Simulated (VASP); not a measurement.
Calculation: PBE GGA, VASP's PBE PAW potentials (set 64) (plane waves; VASP).

Input for VASP

File POSCAR:
```
GeO2
1
    4.4860945074    -0.0000000000     0.0000000000
   -0.0000000000     4.4860945074     0.0000000000
    0.0000000000     0.0000000000     2.9094327328
Ge O
2 4
Direct
  0.0000000000   1.0000000000   0.0000000000
  0.5000000000   0.5000000000   0.5000000000
  0.3069117064   0.3069117064   1.0000000000
  0.8069117064   0.1930882936   0.5000000000
  0.1930882936   0.8069117064   0.5000000000
  0.6930882936   0.6930882936   0.0000000000
```

### KPOINTS
```
Automatic mesh
0
Gamma
9 9 14
0 0 0
```

INCAR:
```
SYSTEM = GeO2
PREC = Accurate
ENCUT = 520
EDIFF = 1E-7
NELM = 100
ALGO = Normal
LREAL = .FALSE.
LASPH = .TRUE.
ISMEAR = 0
SIGMA = 0.01
GGA = PE
LMAXMIX = 4
LWAVE = .FALSE.
LCHARG = .FALSE.
LOPTICS = .TRUE.
NBANDS = 93
NEDOS = 1001
CSHIFT = 0.1
```

POTCAR, in this order: Ge_d O (PBE.64 set). Program: vasp_std.

Q: What will the output report for the number of irreducible k-points (NKPTS), largest plane-wave count, number of space-group operations, FFT grid (NGX, NGY, NGZ)?

A: 
The number of irreducible k-points (NKPTS) is 120. The largest plane-wave count is 1598, the number of space-group operations is 16 and the FFT grid (NGX, NGY, NGZ) comes out as 36 × 36 × 24.

The compound is GeO2 in the rutile structure. It was relaxed first, which changed the volume by +6 %.
